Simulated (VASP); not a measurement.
Calculation: HSE06 screened hybrid, VASP's PBE PAW potentials (set 64) (plane waves; VASP).

VASP input:

INCAR:
```
! general
SYSTEM  =O47Si24
PREC    =Normal
ENCUT   =400   ! plane-wave cut-off (eV)
LREAL   =Auto   ! projection in real space or not
LASPH   =.True.
ISYM    =0
NELECT  =376.0

! electronic loop
EDIFF   =1E-5
NELM    =50
NELMIN  =4
ALGO    =Normal   ! blocked Davidson

! smearing
ISMEAR  =0   ! Gaussian
SIGMA   =0.05   ! width (eV)

! functional
GGA     =PE
LHFCALC =.True.
AEXX    =0.25
HFSCREEN=0.2   ! 1/Angstrom
PRECFOCK=Fast

! ions
ISIF    =0

! output
LWAVE   =.False.
LCHARG  =.False.
```

File POSCAR:
```
O47Si24
10.9995280
  0.9101585162   0.0000000000   0.0000000000
 -0.4550792581   0.7882204197   0.0000000000
  0.0000000000   0.0000000000   1.0000000339
Si O
24 47
direct
  0.2645582186   0.2635117469   0.0016412243
  0.2405991565   0.0011124498   0.1607253149
  0.9980267433   0.2431704653   0.3291563155
  0.1973009272   0.2454657656   0.5295846598
  0.2424044280   0.9925563070   0.6730968028
  0.9922295186   0.2251185788   0.8437683625
  0.2585958654   0.7598255900   0.9965559829
  0.2438192404   0.5041778923   0.1633555475
  0.0055224223   0.7443087152   0.3350734888
  0.2594828322   0.7602503078   0.5032018472
  0.2199106488   0.5037019879   0.6829789113
  0.9963742737   0.7355015207   0.8349782439
  0.7663429339   0.2768885986   0.0039797247
  0.7265592000   0.9989798639   0.1719019089
  0.5769303602   0.1939426751   0.2479002608
  0.7623003266   0.2609174944   0.4973515693
  0.7345975792   0.9975182202   0.6667084954
  0.5015043036   0.2382605654   0.8363856952
  0.7606009237   0.7717434369   0.9962494704
  0.7570129354   0.5178568041   0.1568976752
  0.4969652372   0.7351178970   0.3370729464
  0.7621708495   0.7620561514   0.4999419971
  0.7335572505   0.4989793615   0.6651434229
  0.4971079848   0.7403842332   0.8346242240
  0.1203202694   0.2000860216   0.3999536294
  0.2949045973   0.4256021375   0.0582160415
  0.0851664243   0.3731084568   0.2277476395
  0.2105170399   0.1358832280   0.1099336761
  0.3964275700   0.0714789734   0.2462812991
  0.1315087226   0.2040244743   0.8966255046
  0.2695755146   0.4160523124   0.5762417930
  0.0627793589   0.3679898216   0.7451260828
  0.2121119483   0.1249318882   0.6078002107
  0.4239821198   0.2908158139   0.9412975890
  0.3763725720   0.0764803566   0.7735275955
  0.1306438497   0.7083575140   0.3973860726
  0.2773349515   0.9183042005   0.0505657584
  0.0892611402   0.8838218443   0.2373554245
  0.2098744284   0.6322339879   0.1040949185
  0.4177856364   0.7822456641   0.4444945696
  0.3764026419   0.5781696753   0.2673966595
  0.1234031560   0.6982649568   0.8939678459
  0.2976547608   0.9238065302   0.5641603069
  0.0798346772   0.8694400557   0.7317228564
  0.1946831250   0.6283222217   0.6096407044
  0.4243841505   0.8002887647   0.9389824075
  0.3589206001   0.5790217140   0.7795677327
  0.6433620279   0.1970243900   0.3811240828
  0.8240421937   0.4509341356   0.0496973231
  0.6041595620   0.3600310590   0.2046932974
  0.6855482378   0.1502276001   0.1353219960
  0.9281806927   0.2994984802   0.4378808473
  0.8691385648   0.0846239075   0.2650228841
  0.6304599975   0.2091457512   0.9049619905
  0.7780588078   0.4154434495   0.5573138238
  0.5773466636   0.3689608123   0.7318417390
  0.7108324979   0.1316908006   0.6034588194
  0.9084203419   0.2570985214   0.9602309404
  0.8679237680   0.0713611861   0.7720633864
  0.6334933348   0.7120495672   0.3927650330
  0.7703052568   0.9292489344   0.0560822676
  0.5685400712   0.8783461261   0.2378967732
  0.7156156029   0.6440001385   0.1045788954
  0.9225375347   0.7923240202   0.4390850994
  0.8785957079   0.5869120692   0.2673625182
  0.6269774999   0.7077736462   0.8934848232
  0.7936721419   0.9228441692   0.5627990459
  0.5734229199   0.8689760649   0.7275714142
  0.7002969523   0.6263898617   0.6022247269
  0.9217146453   0.8010936019   0.9356209068
  0.8673775621   0.5784464649   0.7683759563
```

### KPOINTS
```
Automatic mesh
0
Gamma
1 1 1
0 0 0
```

POTCAR, in this order: Si O (PBE.64 set). Program: vasp_gam. Read from the step before: WAVECAR.

Output

File OSZICAR:
```
       N       E                     dE             d eps       ncg     rms          rms(c)
DAV:   1    -0.694534816580E+03   -0.69453E+03   -0.11776E+01   488   0.876E+00    0.153E+01
DAV:   2    -0.694625370382E+03   -0.90554E-01   -0.48529E-01   524   0.161E+00    0.110E+01
DAV:   3    -0.694586836482E+03    0.38534E-01   -0.46732E-02   528   0.462E-01    0.664E+00
DAV:   4    -0.694578860365E+03    0.79761E-02   -0.15934E-02   528   0.254E-01    0.378E+00
DAV:   5    -0.694576447593E+03    0.24128E-02   -0.20838E-03   536   0.123E-01    0.213E+00
DAV:   6    -0.694575595931E+03    0.85166E-03   -0.50266E-04   536   0.670E-02    0.122E+00
DAV:   7    -0.694575330470E+03    0.26546E-03   -0.12828E-04   536   0.358E-02    0.697E-01
DAV:   8    -0.694575244085E+03    0.86385E-04   -0.42083E-05   440   0.219E-02    0.398E-01
DAV:   9    -0.694575217138E+03    0.26948E-04   -0.21411E-05   360   0.162E-02    0.226E-01
DAV:  10    -0.694575209322E+03    0.78152E-05   -0.10136E-05   344   0.111E-02
   1 F= -.69457521E+03 E0= -.69457521E+03  d E =-.477736E-16
```

OUTCAR:
```
------------------------ aborting loop because EDIFF is reached ----------------------------------------
  volume of cell :      954.74
      direct lattice vectors                 reciprocal lattice vectors
    10.011314083  0.000000000  0.000000000     0.099886987  0.057669777  0.000000000
    -5.005657041  8.670052577  0.000000000     0.000000000  0.115339554  0.000000000
     0.000000000  0.000000000 10.999528373     0.000000000  0.000000000  0.090912989
 POSITION                                       TOTAL-FORCE (eV/Angst)
 -----------------------------------------------------------------------------------
      1.32953      2.28466      0.01805        -0.000219      0.024893     -0.009672
      2.40315      0.00964      1.76790        -0.005434      0.014231      0.019953
      8.77433      2.10830      3.62056         0.136977     -0.071501      0.005032
      0.74652      2.12820      5.82518         0.171350      0.003741     -0.126642
     -2.54161      8.60552      7.40375         0.026725      0.011604     -0.013169
      8.80665      1.95179      9.28105         0.040231      0.017246      0.007075
     -1.21454      6.58773     10.96165        -0.067289      0.049642     -0.022677
     -0.08279      4.37125      1.79683        -0.074744     -0.029535      0.014601
     -3.67047      6.45320      3.68565         0.022973     -0.074919      0.075664
     -1.20779      6.59141      5.53498         0.060158     -0.000223      0.069729
     -0.31976      4.36712      7.51245         0.014850      0.017534      0.037108
      6.29335      6.37684      9.18437        -0.103851      0.051574     -0.123136
      6.28609      2.40064      0.04378         0.105906     -0.070278     -0.114188
      2.27326      8.66121      1.89084         0.081590      0.019832      0.015331
      4.80502      1.68149      2.72679        -0.424356      0.132128      0.337513
      6.32556      2.26217      5.47063         0.198823      0.069760      0.025480
      2.36105      8.64854      7.33348        -0.010551     -0.008330     -0.019737
      3.82807      2.06573      9.19985        -0.027424     -0.101458      0.000617
      3.75153      6.69106     10.95827         0.009698     -0.076205      0.009791
      4.98648      4.48985      1.72580         0.042154      0.026358     -0.073784
      1.29553      6.37351      3.70764         0.045544      0.066056      0.005626
      3.81574      6.60707      5.49913        -0.022135      0.017866      0.037739
      4.84615      4.32618      7.31626        -0.078567     -0.000555      0.005779
      1.27059      6.41917      9.18047         0.034997      0.003873      0.031679
      0.20300      1.73476      4.39930        -0.246511      0.326022      0.289925
      0.82196      3.68999      0.64035        -0.162403     -0.146226      0.171707
     -1.01503      3.23487      2.50512         0.130252     -0.104899      0.263877
      1.42737      1.17811      1.20922         0.347404      0.012716     -0.179734
      3.61096      0.61973      2.70898         0.044442      0.136243     -0.287352
      0.29530      1.76890      9.86246        -0.205966      0.158944      0.163808
      0.61619      3.60720      6.33839        -0.290231     -0.535952      0.133051
     -1.21353      3.19049      8.19604         0.228136      0.035192      0.191568
      1.49815      1.08317      6.68552        -0.032730      0.192344     -0.196193
      2.78889      2.52139     10.35383        -0.157544     -0.230071     -0.232406
      3.38515      0.66309      8.50844        -0.197132      0.232348     -0.092166
     -2.23788      6.14150      4.37106        -0.029217      0.237319      0.240133
     -1.82023      7.96175      0.55620        -0.106402     -0.138335      0.073869
     -3.53049      7.66278      2.61080         0.271271     -0.043464      0.163918
     -1.06363      5.48150      1.14500         0.260181      0.055493     -0.210009
      0.26693      6.78211      4.88923        -0.126354     -0.313185     -0.098067
      0.87417      5.01276      2.94124        -0.190137      0.283161     -0.041340
     -2.25985      6.05399      9.83322        -0.196862      0.152236      0.138326
     -1.64434      8.00945      6.20550        -0.133816     -0.387001      0.167285
     -3.55287      7.53809      8.04861         0.295317     -0.011807      0.133036
     -1.19613      5.44759      6.70576         0.171508      0.031848     -0.042355
      0.24267      6.93855     10.32836        -0.201117     -0.315827     -0.200966
      0.69488      5.02015      8.57488        -0.104849      0.224519     -0.260812
      5.45466      1.70821      4.19219         0.140954      0.073301     -0.167095
      5.99252      3.90962      0.54665        -0.281140     -0.578582      0.245521
      4.24624      3.12149      2.25153         0.466795     -0.082191     -0.052165
      6.11125      1.30248      1.48848        -0.027993      0.201023      0.024209
      7.79312      2.59667      4.81648         0.084106     -0.282071     -0.107348
      8.27762      0.73369      2.91513        -0.176257      0.193889     -0.062514
      5.26482      1.81330      9.95416        -0.074235      0.370592      0.134057
      5.70982      3.60192      6.13019        -0.042960     -0.168762      0.044294
      3.93311      3.19891      8.04991         0.225717     -0.056854      0.128825
      6.45717      1.14177      6.63776         0.254795     -0.111947     -0.258248
      7.80753      2.22906     10.56209        -0.190986      0.054396     -0.292337
      8.33185      0.61871      8.49233        -0.213879      0.303337     -0.179236
      2.77782      6.17351      4.32023        -0.123840      0.183045      0.186345
      3.06027      8.05664      0.61688         0.008618     -0.198753      0.307152
      1.29513      7.61531      2.61675         0.433356      0.037666      0.075383
      3.94061      5.58352      1.15032         0.261944     -0.080499     -0.200071
      5.26971      6.86949      4.82973        -0.132244     -0.117763     -0.066233
      5.85802      5.08856      2.94086        -0.110316      0.297285     -0.216872
      2.73400      6.13643      9.82791        -0.164287      0.268565      0.207494
      3.32626      8.00111      6.19052        -0.135389     -0.192468      0.174980
      1.39092      7.53407      8.00294         0.240165      0.024213      0.076813
      3.87540      5.43083      6.62419         0.310095      0.050752     -0.199621
      5.21757      6.94552     10.29139        -0.146518     -0.338859     -0.150124
      5.78808      5.01516      8.45177        -0.151149      0.205732     -0.138020
 -----------------------------------------------------------------------------------
    total drift:                                0.010717      0.021100     -0.095523
  FREE ENERGIE OF THE ION-ELECTRON SYSTEM (eV)
  ---------------------------------------------------
  free  energy   TOTEN  =      -694.5752093224 eV

  energy  without entropy=     -694.5752093224  energy(sigma->0) =     -694.57520932

  exchange ACFDT corr.  =         0.00000000  see jH, gK, PRB 81, 115126
```
(Selected blocks of OUTCAR.)

This is a single point with the ions held fixed, not relaxed with HSE06: forces of up to 0.69 eV/Å remain.  The cell is charged, with a uniform compensating background. The supercell is sampled at Γ alone, which is coarse: total energies, pressure and levels can be off, energies of defects by several tenths of an eV.

The cell is a supercell of α-quartz (SiO₂) with one oxygen vacancy, charge +2. The cell's shape comes from a PBE relaxation. The run is not spin-polarised, so no state with unpaired spins was tried.
